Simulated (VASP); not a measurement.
Relaxed, unreconstructed slabs of LiCl (rock salt). Computed with PBE GGA, VASP's PBE PAW potentials (set 64) (plane waves; VASP).

Slab and bulk use different k-meshes, so the surface energy is good to a few per cent at best.

Task: Order the faces (110) [12 atoms], (100) [12 atoms] by surface energy, lowest first.

Result: (100) [12 atoms] (0.12 J/m²), (110) [12 atoms] (0.29 J/m²)

Runs of the series that failed, ran out of time, didn't relax or are held back are left out, and each face is given by its thickest slab.

The cell is a thin slab with vacuum, built from LiCl (rock salt).
